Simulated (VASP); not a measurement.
Computed with AM05 GGA, VASP's PBE PAW potentials (set 64) (plane waves; VASP).

A VASP calculation is set up with these files.

**INCAR**
```
SIGMA = 0.1   ! width (eV)
LWAVE = F
NELM = 100
EDIFFG = -0.01   ! ionic stop
LORBIT = 10
PREC = Accurate
LCHARG = F
EDIFF = 1E-7   ! SCF stop (eV)
LASPH = T   ! aspherical one-centre terms
ALGO = Normal
ISMEAR = 1   ! Methfessel-Paxton
GGA = AM   ! AM05
IBRION = 2   ! conjugate gradients
ISIF = 4
ISPIN = 2   ! spin-polarised
LMAXMIX = 4   ! l cut-off of mixed one-centre charges
LREAL = F   ! projection in real space or not
SYSTEM = MnAs
MAGMOM = 2.4 2.4 -0.1 -0.1
NSW = 30
ENCUT = 520   ! plane-wave cut-off (eV)
```

File KPOINTS:
```
K-points
0
Gamma
  10 10 6
0 0 0
```

File POSCAR:
```
MnAs
1
    1.8172420352    -3.1475550870     0.0000000000
    1.8172420352     3.1475550870     0.0000000000
    0.0000000000     0.0000000000     5.4152598774
Mn As
2 2
Direct
  0.0000000000   0.0000000000   0.5000000000
  0.0000000000   0.0000000000   0.0000000000
  0.3333330000   0.6666670000   0.2500000000
  0.6666670000   0.3333330000   0.7500000000
```

POTCAR, in this order: Mn_pv As (PBE.64 set). Program: vasp_std.

Output of the run:

### OSZICAR
```
       N       E                     dE             d eps       ncg     rms          rms(c)
DAV:   1     0.348279176528E+03    0.34828E+03   -0.19761E+04  5568   0.163E+03
DAV:   2    -0.110251930524E+02   -0.35930E+03   -0.34906E+03  5432   0.456E+02
DAV:   3    -0.319783120750E+02   -0.20953E+02   -0.20308E+02  6928   0.114E+02
DAV:   4    -0.324120897471E+02   -0.43378E+00   -0.43317E+00  5624   0.158E+01
DAV:   5    -0.324184067618E+02   -0.63170E-02   -0.63164E-02  6592   0.217E+00    0.188E+01
DAV:   6    -0.338063824276E+02   -0.13880E+01   -0.52541E+01  5944   0.729E+01    0.221E+01
DAV:   7    -0.293337603719E+02    0.44726E+01   -0.20903E+01  5680   0.504E+01    0.559E+00
DAV:   8    -0.294416843409E+02   -0.10792E+00   -0.13259E+00  5520   0.626E+00    0.292E+00
DAV:   9    -0.294234926706E+02    0.18192E-01   -0.19001E-01  5880   0.400E+00    0.117E+00
DAV:  10    -0.294227650538E+02    0.72762E-03   -0.17764E-02  5776   0.102E+00    0.730E-01
DAV:  11    -0.294221198696E+02    0.64518E-03   -0.36774E-03  5952   0.574E-01    0.344E-01
DAV:  12    -0.294221462319E+02   -0.26362E-04   -0.11248E-03  6560   0.296E-01    0.829E-02
DAV:  13    -0.294221408049E+02    0.54271E-05   -0.14456E-04  6168   0.809E-02    0.230E-02
DAV:  14    -0.294221395826E+02    0.12222E-05   -0.27631E-05  5896   0.291E-02    0.181E-02
DAV:  15    -0.294221388734E+02    0.70918E-06   -0.35649E-06  5784   0.172E-02    0.519E-03
DAV:  16    -0.294221391567E+02   -0.28329E-06   -0.38587E-07  5056   0.470E-03    0.262E-03
DAV:  17    -0.294221389612E+02    0.19557E-06   -0.16859E-07  3528   0.304E-03    0.789E-04
DAV:  18    -0.294221389740E+02   -0.12880E-07   -0.24551E-08  2744   0.120E-03
   1 F= -.29422139E+02 E0= -.29422216E+02  d E =-.294221E+02  mag=     5.3449
       N       E                     dE             d eps       ncg     rms          rms(c)
DAV:   1    -0.294230371743E+02   -0.89821E-03   -0.22321E-02  5376   0.120E+00    0.217E-01
DAV:   2    -0.294224681795E+02    0.56899E-03   -0.11437E-03  6176   0.362E-01    0.124E-01
DAV:   3    -0.294223793297E+02    0.88850E-04   -0.56985E-04  5896   0.273E-01    0.898E-02
DAV:   4    -0.294223183504E+02    0.60979E-04   -0.18311E-04  6000   0.142E-01    0.321E-02
DAV:   5    -0.294223191880E+02   -0.83764E-06   -0.10714E-05  5488   0.267E-02    0.182E-02
DAV:   6    -0.294223179654E+02    0.12226E-05   -0.24031E-06  5920   0.146E-02    0.680E-03
DAV:   7    -0.294223174703E+02    0.49517E-06   -0.48486E-07  4904   0.661E-03    0.274E-03
DAV:   8    -0.294223174993E+02   -0.29047E-07   -0.72631E-08  2688   0.318E-03
   2 F= -.29422317E+02 E0= -.29422399E+02  d E =-.178525E-03  mag=     5.3498
       N       E                     dE             d eps       ncg     rms          rms(c)
DAV:   1    -0.294265831355E+02   -0.42657E-02   -0.12633E-01  5376   0.286E+00    0.516E-01
DAV:   2    -0.294233406089E+02    0.32425E-02   -0.63486E-03  6176   0.851E-01    0.291E-01
DAV:   3    -0.294228662822E+02    0.47433E-03   -0.32387E-03  5888   0.650E-01    0.217E-01
DAV:   4    -0.294225079216E+02    0.35836E-03   -0.10673E-03  6008   0.346E-01    0.734E-02
DAV:   5    -0.294225099088E+02   -0.19871E-05   -0.61336E-05  5464   0.635E-02    0.398E-02
DAV:   6    -0.294225053290E+02    0.45797E-05   -0.11252E-05  6008   0.312E-02    0.149E-02
DAV:   7    -0.294225041878E+02    0.11412E-05   -0.24126E-06  5960   0.147E-02    0.611E-03
DAV:   8    -0.294225042550E+02   -0.67150E-07   -0.38496E-07  4592   0.686E-03
   3 F= -.29422504E+02 E0= -.29422593E+02  d E =-.365281E-03  mag=     5.3587
```

### OUTCAR
```
------------------------ aborting loop because EDIFF is reached ----------------------------------------
  FORCE on cell =-STRESS in cart. coord.  units (eV):
  Direction    XX          YY          ZZ          XY          YZ          ZX
  --------------------------------------------------------------------------------------
  Total       -1.7786821     -1.7786817     -1.7745575      0.0000000      0.0000000      0.0000000
  in kB      -46.0016612    -46.0016500    -45.8949861      0.0000000      0.0000000      0.0000000
  external PRESSURE =     -45.9660991 kB  Pullay stress =       0.0000000 kB
  volume of cell :       61.95
      direct lattice vectors                 reciprocal lattice vectors
     1.813266050 -3.140668547 -0.000000000     0.275745526 -0.159201773  0.000000000
     1.813266050  3.140668547 -0.000000000     0.275745526  0.159201773  0.000000000
     0.000000000  0.000000000  5.439034096     0.000000000  0.000000000  0.183856174
 POSITION                                       TOTAL-FORCE (eV/Angst)
 -----------------------------------------------------------------------------------
      0.00000      0.00000      2.71952        -0.000000      0.000000      0.000000
      0.00000      0.00000     -0.00000        -0.000000      0.000000      0.000000
      1.81327      1.04689      1.35976         0.000000     -0.000000      0.000000
      1.81327     -1.04689      4.07928         0.000000      0.000000      0.000000
 -----------------------------------------------------------------------------------
    total drift:                                0.000000      0.000000      0.000000
  FREE ENERGIE OF THE ION-ELECTRON SYSTEM (eV)
  ---------------------------------------------------
  free  energy   TOTEN  =       -29.4225042550 eV

  energy  without entropy=      -29.4227716805  energy(sigma->0) =      -29.42259340

 total charge

# of ion       s       p       d       tot
------------------------------------------
    1        0.299   6.283   5.148  11.730
    2        0.299   6.283   5.148  11.730
    3        1.212   1.536   0.068   2.815
    4        1.212   1.536   0.068   2.815
--------------------------------------------------
tot          3.023  15.637  10.431  29.091

 magnetization (x)

# of ion       s       p       d       tot
------------------------------------------
    1        0.024   0.022   2.679   2.725
    2        0.024   0.022   2.679   2.725
    3       -0.002  -0.107   0.007  -0.102
    4       -0.002  -0.107   0.007  -0.102
--------------------------------------------------
tot          0.043  -0.171   5.373   5.245

 reached required accuracy - stopping structural energy minimisation
```
(Selected blocks of OUTCAR.)

### CONTCAR
```
MnAs
   1.00000000000000
     1.8132660502609026   -3.1406685473979499   -0.0000000000000000
     1.8132660502609026    3.1406685473979499   -0.0000000000000000
     0.0000000000000000    0.0000000000000000    5.4390340959637351
  Mn              As
     2     2
Direct
     0.0000000000000000    0.0000000000000000    0.5000000000000000
     0.0000000000000000    0.0000000000000000    0.0000000000000000
     0.3333330000000032    0.6666669999999968    0.2500000000000000
     0.6666669999999968    0.3333330000000032    0.7500000000000000
```

### OUTCAR
```
 val. band max:        7.5934732173   @ k =   0.1000   0.1000   0.0000

 cond. band min:       7.6013729448   @ k =   0.5000   0.0000   0.0000


 Fermi energy:         7.5983661430

 spin component 1

 k-point     1 :       0.0000    0.0000    0.0000
  band No.  band energies     occupation
      1     -41.7609      1.00000
      2     -41.7609      1.00000
      3     -41.7443      1.00000
      4     -41.7443      1.00000
      5     -41.6169      1.00000
      6     -41.4538      1.00000
      7      -6.1576      1.00000
      8      -3.1276      1.00000
      9       0.7572      1.00000
     10       3.2167      1.00000
     11       3.2167      1.00000
     12       4.1473      1.00000
     13       4.8011      1.00000
     14       4.8011      1.00000
     15       5.0941      1.00000
     16       5.0941      1.00000
     17       6.1680      1.00000
     18       6.1680      1.00000
     19       7.7823     -0.01295
     20       8.2543     -0.00000
     21       8.2543     -0.00000
     22       9.5160     -0.00000
     23      10.9673      0.00000
     24      10.9674      0.00000

 k-point     2 :       0.1000    0.0000    0.0000
  band No.  band energies     occupation
      1     -41.7619      1.00000
      2     -41.7612      1.00000
      3     -41.7451      1.00000
      4     -41.7445      1.00000
      5     -41.6167      1.00000
      6     -41.4537      1.00000
      7      -6.0252      1.00000
      8      -3.1121      1.00000
      9       0.9132      1.00000
     10       3.1842      1.00000
     11       3.2531      1.00000
     12       4.1079      1.00000
     13       4.6578      1.00000
     14       4.7331      1.00000
     15       4.9485      1.00000
     16       5.1469      1.00000
     17       6.1190      1.00000
     18       6.1637      1.00000
     19       7.5797      0.65473
     20       7.7473     -0.02812
     21       8.0612     -0.00000
     22       9.7003      0.00000
...
```

The compound is MnAs in the NiAs type structure. This cell is one point of a volume scan, at 1.06 of the reference volume. Symmetry was kept, so distortions that lower it aren't found.
